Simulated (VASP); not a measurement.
# BiB (F-43m) in VASP: a series of runs

One crystal, BiB, is run at these levels: LDA, PBE+D4; tasks: relaxation of cell and atoms.

All numbers are computed with VASP 6.6.1; they aren't measurements. Logs are shortened: lines on timing, memory, paths and dates and some standing lists are left out, and cuts for length are marked.

### 1 The cell of the first run

It takes space group F-43m (No. 216, cubic). Conventional cell: a = 5.456 Å, b = 5.456 Å, c = 5.456 Å, α = 90.00°, β = 90.00°, γ = 90.00°. B (site symmetry -43m) is surrounded by 4 Bi at 2.36 Å. Bi (site symmetry -43m) has 4 B at 2.36 Å as nearest neighbours.

The cell was built by a generator and needn't be a form met in nature.

### 2 Relaxation of cell and atoms, LDA (relaxed under DFT LDA, scalar-relativistic, plane waves, PAW)

INCAR

```
PREC     = Accurate       # precision mode
ENCUT    = 600            # plane-wave cutoff, eV
EDIFF    = 1E-7           # SCF threshold, eV
ISMEAR   = 0              # smearing method
SIGMA    = 0.01           # smearing width, eV
LREAL    = F              # projectors in reciprocal space
LASPH    = T              # aspherical terms in the spheres
NELM     = 100            # most SCF steps
ALGO     = Normal         # electronic algorithm
ISIF     = 3              # what is computed and relaxed
LWAVE    = F              # write WAVECAR
LCHARG   = F              # write CHGCAR
IBRION   = 2              # ionic algorithm
NSW      = 80             # ionic steps
EDIFFG   = -0.001         # ionic threshold
```

KPOINTS

```
Automatic mesh
0
Gamma
  12 12 12
```

POSCAR

```
BiB
1.0
    0.0000000000      2.7280558841      2.7280558841
    2.7280558841      0.0000000000      2.7280558841
    2.7280558841      2.7280558841      0.0000000000
B Bi
1 1
Direct
    0.0000000000      0.0000000000      0.0000000000
    0.2500000000      0.2500000000      0.2500000000
```

Potentials or basis: VASP PAW LDA potentials, release 64 (B, Bi_d).

The run is started by

```bash
$ cat potpaw_LDA.64/B/POTCAR potpaw_LDA.64/Bi_d/POTCAR > POTCAR
$ mpirun -np 1 vasp_std > vasp.out
```

OUTCAR:

```text
PREC = Accurate
   ENCUT = 600
   EDIFF = 1E-7
   ISMEAR = 0
   LREAL = F
   LASPH = T
   NELM = 100
   ISIF = 3
   IBRION = 2
   NSW = 80
   EDIFFG = -0.001

 ion  position               nearest neighbor table
   1  0.000  0.000  0.000-   2 2.36   2 2.36   2 2.36   2 2.36
   2  0.250  0.250  0.250-   1 2.36   1 2.36   1 2.36   1 2.36

  LATTYP: Found a face centered cubic cell.
 ALAT       =     5.4561117682

  Lattice vectors:

 A1 = (   0.0000000000,   2.7280558841,   2.7280558841)
 A2 = (   2.7280558841,   0.0000000000,   2.7280558841)
 A3 = (   2.7280558841,   2.7280558841,   0.0000000000)

Analysis of symmetry for initial positions (statically):
=====================================================================
 Subroutine PRICEL returns:
 Original cell was already a primitive cell.

 Routine SETGRP: Setting up the symmetry group for a
 face centered cubic supercell.

 Subroutine GETGRP returns: Found 24 space group operations
 (whereof 24 operations were pure point group operations)
 out of a pool of 48 trial point group operations.

The static configuration has the point symmetry T_d .

Analysis of symmetry for dynamics (positions and initial velocities):
=====================================================================
 Subroutine PRICEL returns:
 Original cell was already a primitive cell.

 Routine SETGRP: Setting up the symmetry group for a
 face centered cubic supercell.

 Subroutine GETGRP returns: Found 24 space group operations
 (whereof 24 operations were pure point group operations)
 out of a pool of 48 trial point group operations.

The dynamic configuration has the point symmetry T_d .

 Subroutine INISYM returns: Found 24 space group operations
 (whereof 24 operations are pure point group operations),
 and found     1 'primitive' translations

----------------------------------------------------------------------------------------

                                     Primitive cell

  volume of cell :      40.6060

  direct lattice vectors                    reciprocal lattice vectors
     0.000000000  2.728055884  2.728055884    -0.183280703  0.183280703  0.183280703
     2.728055884  0.000000000  2.728055884     0.183280703 -0.183280703  0.183280703
     2.728055884  2.728055884  0.000000000     0.183280703  0.183280703 -0.183280703

  length of vectors
     3.858053630  3.858053630  3.858053630     0.317451489  0.317451489  0.317451489

  position of ions in fractional coordinates (direct lattice)
     0.000000000  0.000000000  0.000000000
     0.250000000  0.250000000  0.250000000

  ion indices of the primitive-cell ions
   primitive index   ion index
                 1           1
                 2           2

----------------------------------------------------------------------------------------

 KPOINTS: Automatic mesh

Automatic generation of k-mesh.
 Grid dimensions read from file:
 generate k-points for:   12   12   12

 Generating k-lattice:

  Cartesian coordinates                     Fractional coordinates (reciprocal lattice)
    -0.015273392  0.015273392  0.015273392     0.083333333  0.000000000  0.000000000
     0.015273392 -0.015273392  0.015273392     0.000000000  0.083333333  0.000000000
     0.015273392  0.015273392 -0.015273392     0.000000000  0.000000000  0.083333333

  Length of vectors
     0.026454291  0.026454291  0.026454291

  Shift w.r.t. Gamma in fractional coordinates (k-lattice)
     0.000000000  0.000000000  0.000000000

 Subroutine IBZKPT returns following result:
 ===========================================

 Found     72 irreducible k-points:

 Following reciprocal coordinates:
            Coordinates               Weight
  0.000000  0.000000  0.000000      1.000000
  0.083333  0.000000  0.000000      8.000000
  0.166667  0.000000  0.000000      8.000000
  0.250000  0.000000  0.000000      8.000000
  0.333333  0.000000  0.000000      8.000000
  0.416667  0.000000  0.000000      8.000000
[... 16 lines left out ...]
  0.500000  0.166667  0.000000     24.000000
 -0.416667  0.166667  0.000000     24.000000
 [... further k-points ...]
   k-points           NKPTS =     72   k-points in BZ     NKDIM =     72   number of bands    NBANDS=     13
   number of dos      NEDOS =    301   number of ions     NIONS =      2
   total plane-waves  NPLWV =  32768
   dimension x,y,z NGX =    32 NGY =   32 NGZ =   32
   dimension x,y,z NGXF=    64 NGYF=   64 NGZF=   64
   ions per type =               1   1
   NGX,Y,Z   is equivalent  to a cutoff of  13.79, 13.79, 13.79 a.u.
   NGXF,Y,Z  is equivalent  to a cutoff of  27.58, 27.58, 27.58 a.u.
 SYSTEM =  unknown system
   PREC   = accura    normal or accurate (medium, high low for compatibility)
   ISTART =      0    job   : 0-new  1-cont  2-samecut
   ICHARG =      2    charge: 1-file 2-atom 10-const
   ISPIN  =      1    spin polarized calculation?
   LNONCOLLINEAR =      F non collinear calculations
   LSORBIT =      F    spin-orbit coupling
   LASPH  =      T    aspherical Exc in radial PAW
   ENCUT  =  600.0 eV  44.10 Ry    6.64 a.u.   7.71  7.71  7.71*2*pi/ulx,y,z
   NELM   =    100;   NELMIN=  2; NELMDL= -5     # of ELM steps
   EDIFF  = 0.1E-06   stopping-criterion for ELM
   LREAL  =      F    real-space projection
   EDIFFG = -.1E-02   stopping-criterion for IOM
   NSW    =     80    number of steps for IOM
   IBRION =      2    ionic relax: 0-MD 1-quasi-New 2-CG
   NFREE  =      1    steps in history (QN), initial steepest desc. (CG)
   ISIF   =      3    stress and relaxation
   ISYM   =      2    0-nonsym 1-usesym 2-fastsym
   POTIM  = 0.5000    time-step for ionic-motion
   TEBEG  =    0.0;   TEEND  =   0.0 temperature during run
   PSTRESS=    0.0 pullay stress
   NELECT =      18.0000    total number of electrons
   NUPDOWN=      -1.0000    fix difference up-down
   EMIN   =  10.00;   EMAX   =-10.00  energy-range for DOS
   EFERMI =   0.00;   METHOD = LEGACY
   ISMEAR =     0;   SIGMA  =   0.01  broadening in eV -4-tet -1-fermi 0-gaus
   EFERMI_NEDOS =   21; number of points for ismear=-14 and -15
   IALGO  =     38    algorithm
   IMIX   =      4    mixing-type and parameters
     AMIX     =   0.40;   BMIX     =  1.00
     AMIX_MAG =   1.60;   BMIX_MAG =  1.00
  volume/ion in A,a.u.               =      20.30       137.01
  Fermi-wavevector in a.u.,A,eV,Ry     =   1.248252  2.358855 21.199700  1.558134
  Thomas-Fermi vector in A             =   2.382347
   LORBIT       =      0    0 simple, 1 ext, 2 COOP (PROOUT), +10 PAW based schemes
   GGA     = CA    functional components
   LHFCALC =     F    Hartree Fock is set to
   AEXX    =    0.0000 exact exchange contribution
   IVDW    =     0    specifies the selected vdW correction
   LEPSILON=     F    determine dielectric tensor
   LRPA    =     F    only Hartree local field effects (RPA)
 conjugate gradient relaxation of ions
 non-spin polarized calculation
 Gauss-broadening in eV      SIGMA  =   0.01
  energy-cutoff  :      600.00
  volume of cell :       40.61
 maximum number of plane-waves:      1375
   NGX = 15   NGY = 15   NGZ = 15

--------------------------------------- Ionic step        1  -------------------------------------------

 number of electron      18.0000002 magnetization

 Free energy of the ion-electron system (eV)
  ---------------------------------------------------
  ext. energy  EPLUGINS =         0.00000000
  ---------------------------------------------------
  free energy    TOTEN  =       -10.42897763 eV

  energy without entropy =      -10.42897763  energy(sigma->0) =      -10.42897763

------------------------ aborting loop because EDIFF is reached ----------------------------------------

  FORCE on cell =-STRESS in cart. coord.  units (eV):
  Direction    XX          YY          ZZ          XY          YZ          ZX
  --------------------------------------------------------------------------------------
  -------------------------------------------------------------------------------------
  Total       -0.4903387     -0.4903387     -0.4903387      0.0000000      0.0000000      0.0000000
  in kB      -19.3471472    -19.3471472    -19.3471472      0.0000000      0.0000000      0.0000000
  external PRESSURE =     -19.3471472 kB  Pullay stress =       0.0000000 kB
[... 57 lines left out ...]
  energy  without entropy=      -10.4331178754  energy(sigma->0) =      -10.43311788

--------------------------------------- Ionic step        3  -------------------------------------------

 number of electron      18.0000003 magnetization

 Free energy of the ion-electron system (eV)
  ---------------------------------------------------
  ext. energy  EPLUGINS =         0.00000000
  ---------------------------------------------------
  free energy    TOTEN  =       -10.43476465 eV

  energy without entropy =      -10.43476465  energy(sigma->0) =      -10.43476465

 E-fermi :   7.5796     XC(G=0): -10.4972

 val. band max:        7.4736775943   @ k =   0.0000   0.0000   0.0000
 cond. band min:       8.0698495640   @ k =   0.5000   0.0000   0.0000
 fundamental gap:      0.5961719696
 Fermi energy:         7.5795888398

 k-point     1 :       0.0000    0.0000    0.0000
  band No.  band energies     occupation
      1     -15.7033      2.00000
      2     -15.7033      2.00000
      3     -15.7033      2.00000
      4     -15.6011      2.00000
      5     -15.6011      2.00000
      6      -6.9975      2.00000
      7       7.4737      2.00000
      8       7.4737      2.00000
      9       7.4737      2.00000
     10       8.1575      0.00000
     11      10.2971      0.00000
     12      10.2971      0.00000
     13      10.2971      0.00000
[... 353 lines left out ...]
 k-point    24 :      -0.4167    0.1667    0.0000
  band No.  band energies     occupation
      1     -15.6950      2.00000
      2     -15.6674      2.00000
      3     -15.6554      2.00000
      4     -15.5901      2.00000
      5     -15.5840      2.00000
      6      -4.5872      2.00000
      7      -0.1521      2.00000
      8       3.8110      2.00000
      9       5.3653      2.00000
     10       9.2530      0.00000
     11      11.2508      0.00000
     12      12.5389      0.00000
     13      13.9944      0.00000

 [... further k-points ...]
[... 5 lines left out ...]
  --------------------------------------------------------------------------------------
  -------------------------------------------------------------------------------------
  Total       -0.0011786     -0.0011786     -0.0011786      0.0000000      0.0000000     -0.0000000
  in kB       -0.0476026     -0.0476026     -0.0476026      0.0000000      0.0000000     -0.0000000
  external PRESSURE =      -0.0476026 kB  Pullay stress =       0.0000000 kB
[... 17 lines left out ...]
  FREE ENERGIE OF THE ION-ELECTRON SYSTEM (eV)
  ---------------------------------------------------
  free  energy   TOTEN  =       -10.4347646505 eV

  energy  without entropy=      -10.4347646505  energy(sigma->0) =      -10.43476465

 reached required accuracy - stopping structural energy minimisation
```

Wall time 31 s (1 thread of Intel Xeon 6975P-C (Granite Rapids), shared host); peak memory 0.19 GiB.

Results:

* Free energy: -10.4348 eV
* Relaxed volume: 19.83 Å³/atom
* Relaxed cell: a = 3.828 Å, b = 3.828 Å, c = 3.828 Å, α = 60.00°, β = 60.00°, γ = 60.00°
* Space group after relaxing (to 0.05 Å): F-43m (No. 216)
* Energy gained by relaxing: 2.9 meV/atom
* Ionic steps: 3
* Pressure after relaxing: 0.0 GPa
* Band gap on the k mesh: 0.60 eV, indirect (least direct gap 0.68 eV)

Step by step:
| step | energy change (eV) | largest force (eV/Å) | pressure (GPa) | volume (Å³) |
| --- | --- | --- | --- | --- |
| 1 | 0.0000 | 0.0000 | -1.93 | 40.61 |
| 2 | -0.0041 | 0.0000 | 1.10 | 39.18 |
| 3 | -0.0058 | 0.0000 | 0.00 | 39.67 |

Final structure:
```
CELL_PARAMETERS angstrom
0.00000 2.70687 2.70687
2.70687 0.00000 2.70687
2.70687 2.70687 0.00000
ATOMIC_POSITIONS crystal
B 0.00000 0.00000 0.00000
Bi 0.25000 0.25000 0.25000
```

Levels at points of the mesh, in eV from the valence-band top:
```csv
k point,band 5,band 6,band 7,band 8,band 9,band 10,band 11,band 12,band 13
"(0.00, 0.00, 0.00)",-23.07,-14.47,0.00,0.00,0.00,0.68,2.82,2.82,2.82
"(0.50, 0.00, 0.00)",-23.05,-12.29,-7.91,-1.68,-1.68,0.60,4.20,4.20,5.89
"(0.50, 0.50, 0.00)",-23.04,-11.32,-7.93,-3.64,-3.64,0.83,0.89,8.36,8.84
```

Caveat: spin-orbit coupling is left out, which as a rule narrows the gap of such compounds by several tenths of an eV. A k mesh can miss the band edges.

### 3 Relaxation of cell and atoms, PBE+D4 (relaxed under DFT PBE+D4, scalar-relativistic, plane waves, PAW)

INCAR

```
SYSTEM = BiB
PREC     = Accurate       ! precision mode
ENCUT    = 600            ! plane-wave cutoff, eV
EDIFF    = 1E-7           ! SCF threshold, eV
ISMEAR   = 0              ! smearing method
SIGMA    = 0.01           ! smearing width, eV
LREAL    = .False.        ! projectors in reciprocal space
LASPH    = .True.         ! aspherical terms in the spheres
NELM     = 100            ! most SCF steps
ALGO     = Normal         ! electronic algorithm
ISIF     = 3              ! what is computed and relaxed
LWAVE    = .False.        ! write WAVECAR
LCHARG   = .False.        ! write CHGCAR
GGA      = PE             ! functional
IVDW     = 13             ! dispersion correction
IBRION   = 2              ! ionic algorithm
NSW      = 80             ! ionic steps
EDIFFG   = -0.001         ! ionic threshold
```

KPOINTS

```
regular mesh
0
Gamma
  12 12 12
  0 0 0
```

POSCAR is that of step 2.

Potentials or basis: VASP PAW PBE potentials, release 64 (B, Bi_d).

The run is started by

```bash
$ cat potpaw_PBE.64/B/POTCAR potpaw_PBE.64/Bi_d/POTCAR > POTCAR
$ mpirun -np 1 vasp_std > vasp.out
```

OUTCAR:

```text
SYSTEM = BiB
   PREC = Accurate
   ENCUT = 600
   EDIFF = 1E-7
   ISMEAR = 0
   LREAL = .False.
   LASPH = .True.
   NELM = 100
   ISIF = 3
   GGA = PE
   IVDW = 13
   IBRION = 2
   NSW = 80
   EDIFFG = -0.001

 ion  position               nearest neighbor table
   1  0.000  0.000  0.000-   2 2.36   2 2.36   2 2.36   2 2.36
   2  0.250  0.250  0.250-   1 2.36   1 2.36   1 2.36   1 2.36

  LATTYP: Found a face centered cubic cell.
 ALAT       =     5.4561117682

  Lattice vectors:

 A1 = (   0.0000000000,   2.7280558841,   2.7280558841)
 A2 = (   2.7280558841,   0.0000000000,   2.7280558841)
 A3 = (   2.7280558841,   2.7280558841,   0.0000000000)

Analysis of symmetry for initial positions (statically):
=====================================================================
 Subroutine PRICEL returns:
 Original cell was already a primitive cell.

 Routine SETGRP: Setting up the symmetry group for a
 face centered cubic supercell.

[... 258 lines left out ...]

 E-fermi :   7.4331     XC(G=0): -10.1143

 val. band max:        7.3602466522   @ k =   0.0000   0.0000   0.0000
 cond. band min:       7.7818884478   @ k =   0.0000   0.0000   0.0000
 fundamental gap:      0.4216417956
 Fermi energy:         7.4330770791

 k-point     1 :       0.0000    0.0000    0.0000
  band No.  band energies     occupation
      1     -15.8066      2.00000
      2     -15.8066      2.00000
      3     -15.8066      2.00000
      4     -15.7167      2.00000
      5     -15.7167      2.00000
      6      -6.9240      2.00000
      7       7.3602      2.00000
      8       7.3602      2.00000
      9       7.3602      2.00000
     10       7.7819      0.00000
     11      10.1972      0.00000
     12      10.1972      0.00000
     13      10.1972      0.00000
[... 354 lines left out ...]
  band No.  band energies     occupation
      1     -15.7998      2.00000
      2     -15.7742      2.00000
      3     -15.7635      2.00000
      4     -15.7057      2.00000
      5     -15.7004      2.00000
      6      -4.5780      2.00000
      7      -0.1893      2.00000
      8       3.7710      2.00000
      9       5.3117      2.00000
     10       9.0815      0.00000
     11      11.1859      0.00000
     12      12.4138      0.00000
     13      13.8895      0.00000

 [... further k-points ...]

------------------------ aborting loop because EDIFF is reached ----------------------------------------

  DFT-D4 for vdW energy calculation

  Edisp (eV):   -0.78183
[... 25 lines left out ...]
  FREE ENERGIE OF THE ION-ELECTRON SYSTEM (eV)
  ---------------------------------------------------
  free  energy   TOTEN  =        -9.7686705963 eV

  energy  without entropy=       -9.7686705963  energy(sigma->0) =       -9.76867060

 reached required accuracy - stopping structural energy minimisation
```

OSZICAR:

```text
N       E                     dE             d eps       ncg     rms          rms(c)
DAV:   1     0.138107306526E+03    0.13811E+03   -0.10836E+04  1877   0.180E+03
DAV:   2     0.146901168204E+00   -0.13796E+03   -0.13445E+03  1937   0.402E+02
DAV:   3    -0.949951110610E+01   -0.96464E+01   -0.95103E+01  2427   0.106E+02
DAV:   4    -0.972831000267E+01   -0.22880E+00   -0.22864E+00  2209   0.180E+01
[... 21 lines left out ...]
DAV:   2    -0.898684374103E+01    0.24221E-05   -0.48471E-06  2267   0.454E-02    0.384E-03
DAV:   3    -0.898684314370E+01    0.59733E-06   -0.18953E-06  2666   0.257E-02    0.364E-04
DAV:   4    -0.898684303299E+01    0.11071E-06   -0.43262E-08   976   0.219E-03    0.236E-04
DAV:   5    -0.898684288259E+01    0.15040E-06   -0.20894E-08   946   0.239E-03    0.166E-04
DAV:   6    -0.898684287120E+01    0.11392E-07   -0.52324E-09   951   0.135E-03
   3 F= -.97686706E+01 E0= -.97686706E+01  d E =-.287203E-05
```

It took 30 s on 1 thread of Intel Xeon 6975P-C (Granite Rapids), shared host; peak memory 0.21 GiB.

Results:

| Property | Result |
| --- | --- |
| Free energy | -9.7687 eV |
| Relaxed volume | 20.29 Å³/atom |
| Relaxed cell | a = 3.857 Å, b = 3.857 Å, c = 3.857 Å, α = 60.00°, β = 60.00°, γ = 60.00° |
| Space group after relaxing (to 0.05 Å) | F-43m (No. 216) |
| Energy gained by relaxing | 0.0 meV/atom |
| Ionic steps | 3 |
| Pressure after relaxing | 0.0 GPa |
| Band gap on the k mesh | 0.42 eV, direct |
| Dispersion energy per atom | -0.391 eV |

Final structure:
```xyz
2
Lattice="0.0000 2.7276 2.7276 2.7276 0.0000 2.7276 2.7276 2.7276 0.0000" Properties=species:S:1:pos:R:3 pbc="T T T"
B     0.0000    0.0000    0.0000
Bi    1.3638    1.3638    1.3638
```

Levels at points of the mesh, in eV from the valence-band top:
```
           k point  band 5  band 6  band 7  band 8  band 9  band 10  band 11  band 12  band 13
(0.00, 0.00, 0.00)  -23.08  -14.28    0.00    0.00    0.00     0.42     2.84     2.84     2.84
(0.50, 0.00, 0.00)  -23.06  -12.16   -7.80   -1.64   -1.64     0.48     4.21     4.21     6.02
(0.50, 0.50, 0.00)  -23.04  -11.20   -7.91   -3.54   -3.54     0.87     0.96     8.44     8.79
```

Caveat: spin-orbit coupling is left out, which as a rule narrows the gap of such compounds by several tenths of an eV. A k mesh can miss the band edges.
